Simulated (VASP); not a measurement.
All values below come from r2SCAN meta-GGA, VASP's PBE PAW potentials (set 64) (plane waves; VASP 6.6.1). For the first row: Numerical set-up: 400 eV cut-off, 14×14×14 Γ-centred mesh, tetrahedra with Blöchl corrections, potentials Si Ru_pv.

```tsv
system	energy (eV/atom)
SiRu (space group Pm-3m)	-17.7427
Si (diamond)	-8.7749
Ru (hcp)	-25.4270
```

The references are the elements' solids at the same level; no temperature or zero-point terms are added.

### Question
What is the formation energy per atom of SiRu?

### Answer
The references average (1×(-8.7749) + 1×(-25.4270))/2 = -17.1010 eV, so the formation energy is -17.7427 − (-17.1010) = -0.642 eV/atom.
